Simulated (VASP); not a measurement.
Output of a VASP run:

**OSZICAR**
```
       N       E                     dE             d eps       ncg     rms          rms(c)
DAV:   1     0.384035191906E+03    0.38404E+03   -0.20279E+04  1480   0.137E+03
DAV:   2    -0.109678939658E+02   -0.39500E+03   -0.38466E+03  1485   0.386E+02
DAV:   3    -0.457943263215E+02   -0.34826E+02   -0.32532E+02  2222   0.115E+02
DAV:   4    -0.487638929841E+02   -0.29696E+01   -0.29237E+01  2309   0.258E+01
DAV:   5    -0.488273856824E+02   -0.63493E-01   -0.63422E-01  2246   0.395E+00    0.701E+01
DAV:   6    -0.633249988799E+02   -0.14498E+02   -0.16273E+02  1956   0.137E+02    0.381E+01
DAV:   7    -0.433756981897E+02    0.19949E+02   -0.10314E+02  1923   0.908E+01    0.266E+01
DAV:   8    -0.430992311175E+02    0.27647E+00   -0.96187E+00  2098   0.179E+01    0.170E+01
DAV:   9    -0.430834288592E+02    0.15802E-01   -0.31015E-01  2145   0.322E+00    0.113E+01
DAV:  10    -0.430350200735E+02    0.48409E-01   -0.57020E-01  2112   0.652E+00    0.218E+00
DAV:  11    -0.430158918183E+02    0.19128E-01   -0.10869E-01  2203   0.284E+00    0.135E+00
DAV:  12    -0.430188935794E+02   -0.30018E-02   -0.20037E-02  1826   0.139E+00    0.133E+00
DAV:  13    -0.430110155698E+02    0.78780E-02   -0.20258E-02  2411   0.116E+00    0.148E-01
DAV:  14    -0.430112709803E+02   -0.25541E-03   -0.29194E-03  2154   0.289E-01    0.220E-01
DAV:  15    -0.430112763608E+02   -0.53804E-05   -0.65395E-05  2170   0.451E-02    0.194E-01
DAV:  16    -0.430111865118E+02    0.89849E-04   -0.73395E-05  2565   0.522E-02    0.154E-01
DAV:  17    -0.430111579819E+02    0.28530E-04   -0.15985E-04  2520   0.754E-02    0.174E-02
DAV:  18    -0.430111589933E+02   -0.10113E-05   -0.16618E-05  1999   0.212E-02    0.180E-02
DAV:  19    -0.430111579731E+02    0.10201E-05   -0.12564E-06   891   0.612E-03    0.907E-03
DAV:  20    -0.430111576668E+02    0.30635E-06   -0.23909E-06  1268   0.775E-03
   1 F= -.43011158E+02 E0= -.42891022E+02  d E =-.240271E+00
```

File OUTCAR:
```
------------------------ aborting loop because EDIFF is reached ----------------------------------------
  FORCE on cell =-STRESS in cart. coord.  units (eV):
  Direction    XX          YY          ZZ          XY          YZ          ZX
  --------------------------------------------------------------------------------------
  Total       -4.7894078     -4.7894078     -4.7894078      0.0000000      0.0000000      0.0000000
  in kB      -84.0729439    -84.0729439    -84.0729439      0.0000000      0.0000000      0.0000000
  external PRESSURE =     -84.0729439 kB  Pullay stress =       0.0000000 kB
  volume of cell :       91.27
      direct lattice vectors                 reciprocal lattice vectors
     0.000000000  3.573568000  3.573568000    -0.139916185  0.139916185  0.139916185
     3.573568000  0.000000000  3.573568000     0.139916185 -0.139916185  0.139916185
     3.573568000  3.573568000  0.000000000     0.139916185  0.139916185 -0.139916185
 POSITION                                       TOTAL-FORCE (eV/Angst)
 -----------------------------------------------------------------------------------
      3.57357      3.57357      3.57357        -0.000000      0.000000      0.000000
      5.36035      5.36035      5.36035         0.000000     -0.000000      0.000000
      2.68018      2.68018      0.89339         0.000000     -0.000000     -0.000000
      2.68018      0.89339      2.68018         0.000000     -0.000000     -0.000000
      0.89339      0.89339      0.89339         0.000000     -0.000000     -0.000000
      0.89339      2.68018      2.68018         0.000000     -0.000000     -0.000000
 -----------------------------------------------------------------------------------
    total drift:                                0.000000      0.000000      0.000000
  FREE ENERGIE OF THE ION-ELECTRON SYSTEM (eV)
  ---------------------------------------------------
  free  energy   TOTEN  =       -43.0111576668 eV

  energy  without entropy=      -42.7708863608  energy(sigma->0) =      -42.89102201
```
(Selected blocks of OUTCAR.)

File POSCAR:
```
YNi2
1
    0.0000000000     3.5735680000     3.5735680000
    3.5735680000     0.0000000000     3.5735680000
    3.5735680000     3.5735680000     0.0000000000
Y Ni
2 4
Direct
  0.5000000000   0.5000000000   0.5000000000
  0.7500000000   0.7500000000   0.7500000000
  0.1250000000   0.1250000000   0.6250000000
  0.1250000000   0.6250000000   0.1250000000
  0.1250000000   0.1250000000   0.1250000000
  0.6250000000   0.1250000000   0.1250000000
```

### Question
Write an INCAR and KPOINTS that could have produced this output.

### Answer
This is not unique; one that fits is the input of the run itself, LDA (Ceperley-Alder, Perdew-Zunger), plane waves, VASP's LDA PAW potentials (set 64).

INCAR:
```
ALGO=Normal
EDIFF=1E-6
ENCUT=300
ISIF=2
ISMEAR=-1
LASPH=.True.
LCHARG=.False.
LMAXMIX=4
LREAL=.False.
LWAVE=.False.
NELM=100
PREC=Accurate
SIGMA=0.136
SYSTEM=YNi2
```

**KPOINTS**
```
Automatic mesh
0
Gamma
7 7 7
0 0 0
```

POTCAR, in this order: Y_sv Ni (LDA.64 set). Program: vasp_std.

At this cut-off the stress carries a Pulay error, which pulls relaxed volumes low.

The structure comes from a computed database's YNi2 entry (Fd-3m); how it stands against other phases isn't given here. The cell was not relaxed at this level. The run is not spin-polarised, so no magnetic state was tried.
